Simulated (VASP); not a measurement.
A convergence study with VASP on Ba (space group Im-3m): a few settings are varied, all else stays as given below, so the limit is that of these other settings.

```
Ba
1.0
   -2.49745     2.49745     2.49745
    2.49745    -2.49745     2.49745
    2.49745     2.49745    -2.49745
Ba
1
Direct
  0.00000   0.00000   0.00000
```

Level of theory: PBE GGA, VASP's PBE PAW potentials (set 64) (plane waves; VASP). The last row used: 300 eV cut-off, 22×22×22 Γ-centred mesh shifted by (0.5, 0.5, 0.5), Gaussian smearing of 0.10 eV, potentials Ba_sv.

| setting | E (eV/atom) | pressure (GPa) | irreducible k-points |
|---|---|---|---|
| 2×2×2 mesh | -1.4996 | 4.23 | 2 |
| 3×3×3 mesh | -1.9162 | 0.43 | 4 |
| 4×4×4 mesh | -1.9251 | -0.04 | 6 |
| 5×5×5 mesh | -1.9017 | 0.38 | 10 |
| 6×6×6 mesh | -1.8989 | 0.18 | 14 |
| 7×7×7 mesh | -1.9085 | 0.20 | 20 |
| 8×8×8 mesh | -1.9074 | 0.16 | 26 |
| 9×9×9 mesh | -1.9059 | 0.16 | 35 |
| 10×10×10 mesh | ___ | ___ | 44 |
| 11×11×11 mesh | -1.9076 | 0.16 | 56 |
| 12×12×12 mesh | -1.9066 | 0.18 | 68 |
| 13×13×13 mesh | -1.9076 | 0.18 | 84 |
| 15×15×15 mesh | -1.9072 | 0.18 | 120 |
| 16×16×16 mesh | -1.9074 | 0.18 | 140 |
| 18×18×18 mesh | -1.9074 | 0.17 | 190 |
| 20×20×20 mesh | ___ | 0.17 | 250 |
| 22×22×22 mesh | -1.9074 | 0.18 | 322 |

Complete the blanks.

- 10×10×10 mesh, E (eV/atom): -1.9088
- 10×10×10 mesh, pressure (GPa): 0.19
- 20×20×20 mesh, E (eV/atom): -1.9077

Left out are rungs that failed or repeat a setting and relaxations that didn't move; long series are thinned to 24 rows.

The structure is a typed Ba crystal (space group no. 229). The cell was not relaxed at this level.
